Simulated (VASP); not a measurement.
# HfOs (Pm-3m) in VASP: single point with r2SCAN

Aim: the single point of HfOs with r2SCAN.

Everything below comes from runs of VASP 6.6.1. Logs are shortened: lines on timing, memory, paths and dates and some standing lists are left out, and cuts for length are marked.

### 1 The crystal as given

Symmetry: Pm-3m, No. 221, cubic system. Conventional cell: a = 3.250 Å, b = 3.250 Å, c = 3.250 Å, α = 90.00°, β = 90.00°, γ = 90.00°. Os (site symmetry m-3m) is surrounded by 8 Hf at 2.81 Å. Around Hf (site symmetry m-3m) lie 8 Os at 2.81 Å.

The cell was built by a generator and needn't be a form met in nature.

### 2 Single point, r2SCAN

Contents of POSCAR:

```
HfOs
1.0
    3.2501110000      0.0000000000      0.0000000000
    0.0000000000      3.2501110000      0.0000000000
    0.0000000000      0.0000000000      3.2501110000
Os Hf
1 1
Direct
    0.5000000000      0.5000000000      0.5000000000
    0.0000000000      0.0000000000      0.0000000000
```

Contents of INCAR.step1:

```
PREC = Accurate
ENCUT = 520
ISMEAR = -1
SIGMA = 0.1
LREAL = F
LASPH = T
NELM = 100
NBANDS = 16
GGA = PE
ALGO = Normal
EDIFF = 1E-4
LWAVE = T
LCHARG = F
```

Contents of INCAR.step2:

```
PREC = Accurate
ENCUT = 520
EDIFF = 1E-6
ISMEAR = -1
SIGMA = 0.1
LREAL = F
LASPH = T
NELM = 100
ALGO = Normal
ISIF = 2
LWAVE = F
LCHARG = F
METAGGA = R2SCAN
LMIXTAU = T
NBANDS = 16
ISTART = 1
```

Contents of KPOINTS:

```
regular mesh
0
Gamma
  10 10 10
```

Potentials or basis: VASP PAW PBE potentials, release 64 (Os, Hf_pv).

On the command line:

```
cat potpaw_PBE.64/Os/POTCAR potpaw_PBE.64/Hf_pv/POTCAR > POTCAR
cp INCAR.step1 INCAR
mpirun -np 1 vasp_std > vasp.out
cp INCAR.step2 INCAR
mpirun -np 1 vasp_std > vasp.out
```

OUTCAR:

```text
PREC = Accurate
   ENCUT = 520
   EDIFF = 1E-6
   ISMEAR = -1
   LREAL = F
   LASPH = T
   NELM = 100
   ISIF = 2
   METAGGA = R2SCAN
   ISTART = 1

 ion  position               nearest neighbor table
   1  0.500  0.500  0.500-   2 2.81   2 2.81   2 2.81   2 2.81   2 2.81   2 2.81   2 2.81   2 2.81

   2  0.000  0.000  0.000-   1 2.81   1 2.81   1 2.81   1 2.81   1 2.81   1 2.81   1 2.81   1 2.81

  LATTYP: Found a simple cubic cell.
 ALAT       =     3.2501110000

  Lattice vectors:

 A1 = (   3.2501110000,   0.0000000000,   0.0000000000)
 A2 = (   0.0000000000,   3.2501110000,   0.0000000000)
 A3 = (   0.0000000000,   0.0000000000,   3.2501110000)

Analysis of symmetry for initial positions (statically):
=====================================================================
 Subroutine PRICEL returns:
 Original cell was already a primitive cell.

 Routine SETGRP: Setting up the symmetry group for a
 simple cubic supercell.

 Subroutine GETGRP returns: Found 48 space group operations
 (whereof 48 operations were pure point group operations)
 out of a pool of 48 trial point group operations.

The static configuration has the point symmetry O_h .

Analysis of symmetry for dynamics (positions and initial velocities):
=====================================================================
 Subroutine PRICEL returns:
 Original cell was already a primitive cell.

 Routine SETGRP: Setting up the symmetry group for a
 simple cubic supercell.

 Subroutine GETGRP returns: Found 48 space group operations
 (whereof 48 operations were pure point group operations)
 out of a pool of 48 trial point group operations.

The dynamic configuration has the point symmetry O_h .

 Subroutine INISYM returns: Found 48 space group operations
 (whereof 48 operations are pure point group operations),
 and found     1 'primitive' translations

----------------------------------------------------------------------------------------

                                     Primitive cell

  volume of cell :      34.3316

  direct lattice vectors                    reciprocal lattice vectors
     3.250111000  0.000000000  0.000000000     0.307681799  0.000000000  0.000000000
     0.000000000  3.250111000  0.000000000     0.000000000  0.307681799  0.000000000
     0.000000000  0.000000000  3.250111000     0.000000000  0.000000000  0.307681799

  length of vectors
     3.250111000  3.250111000  3.250111000     0.307681799  0.307681799  0.307681799

  position of ions in fractional coordinates (direct lattice)
     0.500000000  0.500000000  0.500000000
     0.000000000  0.000000000  0.000000000

  ion indices of the primitive-cell ions
   primitive index   ion index
                 1           1
                 2           2

----------------------------------------------------------------------------------------

 KPOINTS: regular mesh

Automatic generation of k-mesh.
 Grid dimensions read from file:
 generate k-points for:   10   10   10

 Generating k-lattice:

  Cartesian coordinates                     Fractional coordinates (reciprocal lattice)
     0.030768180  0.000000000  0.000000000     0.100000000  0.000000000  0.000000000
     0.000000000  0.030768180  0.000000000     0.000000000  0.100000000  0.000000000
     0.000000000  0.000000000  0.030768180     0.000000000  0.000000000  0.100000000

  Length of vectors
     0.030768180  0.030768180  0.030768180

  Shift w.r.t. Gamma in fractional coordinates (k-lattice)
     0.000000000  0.000000000  0.000000000

 Subroutine IBZKPT returns following result:
 ===========================================

 Found     56 irreducible k-points:

 Following reciprocal coordinates:
            Coordinates               Weight
  0.000000  0.000000  0.000000      1.000000
  0.100000  0.000000  0.000000      6.000000
  0.200000  0.000000  0.000000      6.000000
  0.300000  0.000000  0.000000      6.000000
  0.400000  0.000000  0.000000      6.000000
  0.500000  0.000000  0.000000      3.000000
[... 16 lines left out ...]
  0.200000  0.100000  0.100000     24.000000
  0.300000  0.100000  0.100000     24.000000
 [... further k-points ...]
   k-points           NKPTS =     56   k-points in BZ     NKDIM =     56   number of bands    NBANDS=     16
   number of dos      NEDOS =    301   number of ions     NIONS =      2
   total plane-waves  NPLWV =  13824
   dimension x,y,z NGX =    24 NGY =   24 NGZ =   24
   dimension x,y,z NGXF=    48 NGYF=   48 NGZF=   48
   ions per type =               1   1
   NGX,Y,Z   is equivalent  to a cutoff of  12.28, 12.28, 12.28 a.u.
   NGXF,Y,Z  is equivalent  to a cutoff of  24.55, 24.55, 24.55 a.u.
 SYSTEM =  unknown system
   PREC   = accura    normal or accurate (medium, high low for compatibility)
   ISTART =      1    job   : 0-new  1-cont  2-samecut
   ICHARG =      0    charge: 1-file 2-atom 10-const
   ISPIN  =      1    spin polarized calculation?
   LNONCOLLINEAR =      F non collinear calculations
   LSORBIT =      F    spin-orbit coupling
   LASPH  =      T    aspherical Exc in radial PAW
   ENCUT  =  520.0 eV  38.22 Ry    6.18 a.u.   6.04  6.04  6.04*2*pi/ulx,y,z
   NELM   =    100;   NELMIN=  2; NELMDL=  0     # of ELM steps
   EDIFF  = 0.1E-05   stopping-criterion for ELM
   LREAL  =      F    real-space projection
   EDIFFG = 0.1E-04   stopping-criterion for IOM
   NSW    =      0    number of steps for IOM
   IBRION =     -1    ionic relax: 0-MD 1-quasi-New 2-CG
   NFREE  =      0    steps in history (QN), initial steepest desc. (CG)
   ISIF   =      2    stress and relaxation
   ISYM   =      2    0-nonsym 1-usesym 2-fastsym
   POTIM  = 0.5000    time-step for ionic-motion
   TEBEG  =    0.0;   TEEND  =   0.0 temperature during run
   PSTRESS=    0.0 pullay stress
   NELECT =      18.0000    total number of electrons
   NUPDOWN=      -1.0000    fix difference up-down
   EMIN   =  10.00;   EMAX   =-10.00  energy-range for DOS
   EFERMI =   0.00;   METHOD = LEGACY
   ISMEAR =    -1;   SIGMA  =   0.10  broadening in eV -4-tet -1-fermi 0-gaus
   EFERMI_NEDOS =   21; number of points for ismear=-14 and -15
   IALGO  =     38    algorithm
   IMIX   =      4    mixing-type and parameters
     AMIX     =   0.40;   BMIX     =  1.00
     AMIX_MAG =   1.60;   BMIX_MAG =  1.00
  volume/ion in A,a.u.               =      17.17       115.84
  Fermi-wavevector in a.u.,A,eV,Ry     =   1.320082  2.494593 23.709725  1.742616
  Thomas-Fermi vector in A             =   2.449934
   LORBIT       =      0    0 simple, 1 ext, 2 COOP (PROOUT), +10 PAW based schemes
   METAGGA = R2SCAN    functional components
   LHFCALC =     F    Hartree Fock is set to
   AEXX    =    0.0000 exact exchange contribution
   IVDW    =     0    specifies the selected vdW correction
   LEPSILON=     F    determine dielectric tensor
   LRPA    =     F    only Hartree local field effects (RPA)
 non-spin polarized calculation
  energy-cutoff  :      520.00
  volume of cell :       34.33
 maximum number of plane-waves:       952
   NGX = 13   NGY = 13   NGZ = 13

 number of electron      18.0000004 magnetization

 Free energy of the ion-electron system (eV)
  ---------------------------------------------------
  ext. energy  EPLUGINS =         0.00000000
  ---------------------------------------------------
  free energy    TOTEN  =       -99.82769586 eV

  energy without entropy =      -99.81797850  energy(sigma->0) =      -99.82283718

 E-fermi :   6.9474     XC(G=0): -13.7806

 val. band max:        6.7847568686   @ k =   0.5000   0.4000   0.1000
 cond. band min:       7.0189816134   @ k =   0.4000   0.1000   0.0000
 fundamental gap:      0.2342247449
 Fermi energy:         6.9474076114

 k-point     1 :       0.0000    0.0000    0.0000
  band No.  band energies     occupation
      1     -24.6845      2.00000
      2     -24.6845      2.00000
      3     -24.6845      2.00000
      4      -2.5216      2.00000
      5       1.4836      2.00000
      6       1.4836      2.00000
[... 8 lines left out ...]
     15      15.1506      0.00000
     16      15.1506      0.00000

 k-point     2 :       0.1000    0.0000    0.0000
  band No.  band energies     occupation
      1     -24.7236      2.00000
      2     -24.6829      2.00000
      3     -24.6829      2.00000
      4      -2.2865      2.00000
      5       1.5942      2.00000
      6       1.6518      2.00000
[... 8 lines left out ...]
     15      14.3995      0.00000
     16      16.5097      0.00000

 k-point     3 :       0.2000    0.0000    0.0000
  band No.  band energies     occupation
      1     -24.8246      2.00000
      2     -24.6789      2.00000
      3     -24.6789      2.00000
      4      -1.6105      2.00000
      5       1.9170      2.00000
      6       2.0845      2.00000
[... 8 lines left out ...]
     15      13.0650      0.00000
     16      18.7225      0.00000

 k-point     4 :       0.3000    0.0000    0.0000
  band No.  band energies     occupation
      1     -24.9468      2.00000
      2     -24.6739      2.00000
      3     -24.6739      2.00000
      4      -0.5820      2.00000
      5       2.4156      2.00000
      6       2.5445      2.00000
[... 8 lines left out ...]
     15      12.5728      0.00000
     16      18.8009      0.00000
[... 324 lines left out ...]
 k-point    22 :       0.1000    0.1000    0.1000
  band No.  band energies     occupation
      1     -24.7292      2.00000
      2     -24.7139      2.00000
      3     -24.7139      2.00000
      4      -1.8392      2.00000
      5       1.8947      2.00000
      6       1.8947      2.00000
[... 8 lines left out ...]
     15      16.4294      0.00000
     16      16.4294      0.00000

 k-point    23 :       0.2000    0.1000    0.1000
  band No.  band energies     occupation
      1     -24.8182      2.00000
      2     -24.7146      2.00000
      3     -24.7099      2.00000
      4      -1.2099      2.00000
      5       2.1771      2.00000
      6       2.3322      2.00000
[... 8 lines left out ...]
     15      15.0503      0.00000
     16      17.6596      0.00000

 k-point    24 :       0.3000    0.1000    0.1000
  band No.  band energies     occupation
      1     -24.9361      2.00000
      2     -24.7051      2.00000
      3     -24.7050      2.00000
      4      -0.2693      2.00000
      5       2.6038      2.00000
      6       2.7500      2.00000
[... 8 lines left out ...]
     15      13.8790      0.00000
     16      18.7990      0.00000

 [... further k-points ...]
[... 5 lines left out ...]
  --------------------------------------------------------------------------------------
  -------------------------------------------------------------------------------------
  Total       -0.5434939     -0.5434939     -0.5434939     -0.0000000      0.0000000     -0.0000000
  in kB      -25.3635863    -25.3635863    -25.3635863     -0.0000000      0.0000000     -0.0000000
  external PRESSURE =     -25.3635863 kB  Pullay stress =       0.0000000 kB

 VOLUME and BASIS-vectors are now :
 -----------------------------------------------------------------------------
  energy-cutoff  :      520.00
  volume of cell :       34.33
      direct lattice vectors                 reciprocal lattice vectors
     3.250111000  0.000000000  0.000000000     0.307681799  0.000000000  0.000000000
     0.000000000  3.250111000  0.000000000     0.000000000  0.307681799  0.000000000
     0.000000000  0.000000000  3.250111000     0.000000000  0.000000000  0.307681799

 POSITION                                       TOTAL-FORCE (eV/Angst)
 -----------------------------------------------------------------------------------
      1.62506      1.62506      1.62506         0.000000      0.000000      0.000000
      0.00000      0.00000      0.00000         0.000000      0.000000      0.000000
 -----------------------------------------------------------------------------------
    total drift:                                0.000000      0.000000     -0.000000

  FREE ENERGIE OF THE ION-ELECTRON SYSTEM (eV)
  ---------------------------------------------------
  free  energy   TOTEN  =       -99.8276958624 eV

  energy  without entropy=      -99.8179785048  energy(sigma->0) =      -99.82283718
```

Wall time 58 s (1 thread of Intel Xeon Platinum 8259CL at 2.50GHz (Skylake/Cascade Lake), shared host); peak memory 0.17 GiB.

Results:

| Quantity | Value |
| --- | --- |
| Free energy | -99.8277 eV |
| Pressure | -2.5 GPa |
| Band gap on the k mesh | none (metal or under the smearing width) |

Caveat: the PAW data sets were made with another functional, which shifts forces and pressure a little. The run has no spin-orbit coupling, so splittings on Hf, Os are missing.
